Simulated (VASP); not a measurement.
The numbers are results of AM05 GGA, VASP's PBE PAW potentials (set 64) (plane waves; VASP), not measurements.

Input for VASP

INCAR:
```
SYSTEM = TaC
PREC = Accurate
ENCUT = 520
EDIFF = 1E-7
NELM = 100
ALGO = Normal
LREAL = .FALSE.
LASPH = .TRUE.
ISMEAR = 1
SIGMA = 0.1
GGA = AM
LMAXMIX = 6
LWAVE = .FALSE.
LCHARG = .FALSE.
ISIF = 2
```

POSCAR:
```
TaC
1
    0.0000000000     2.1724235835     2.1724235835
    2.1724235835     0.0000000000     2.1724235835
    2.1724235835     2.1724235835     0.0000000000
Ta C
1 1
Direct
  0.0000000000   0.0000000000   0.0000000000
  0.5000000000   0.5000000000   0.5000000000
```

### KPOINTS
```
Automatic mesh
0
G
 14 14 14
```

POTCAR, in this order: Ta_pv C (PBE.64 set). Program: vasp_std.

Unless said otherwise, spin-orbit coupling is left out, though it shifts the bands of the heavy elements here.

Problem. What does the run give for the energy per atom (σ→0), pressure, band gap (on the k-mesh)?

Solution. 
```
Item                                                         Value
------------------------  ----------------------------------------
energy per atom (σ→0)                              -11.499 eV/atom
band gap (on the k-mesh)  none (metal, semimetal or under 0.01 eV)
pressure                                                 24.40 GPa
```

### OSZICAR
```
...
DAV:   7    -0.230268415833E+02    0.54973E-01   -0.24491E-01  2506   0.478E+00    0.675E+00
DAV:   8    -0.229986097417E+02    0.28232E-01   -0.47196E-02  2459   0.196E+00    0.298E-01
DAV:   9    -0.229978402958E+02    0.76945E-03   -0.58095E-03  2640   0.518E-01    0.142E-01
DAV:  10    -0.229977002066E+02    0.14009E-03   -0.83183E-04  2555   0.309E-01    0.228E-02
DAV:  11    -0.229976942387E+02    0.59679E-05   -0.26906E-05  2649   0.626E-02    0.154E-02
DAV:  12    -0.229976936385E+02    0.60018E-06   -0.25838E-06  2715   0.178E-02    0.433E-03
DAV:  13    -0.229976935963E+02    0.42159E-07   -0.84921E-08  1359   0.387E-03
   1 F= -.22997694E+02 E0= -.22997684E+02  d E =-.290776E-04
```

The compound is TaC in the rock salt structure. This cell is one point of a volume scan, at 0.94 of the reference volume. The electron count is odd and the run is not spin-polarised, which forces a metal.
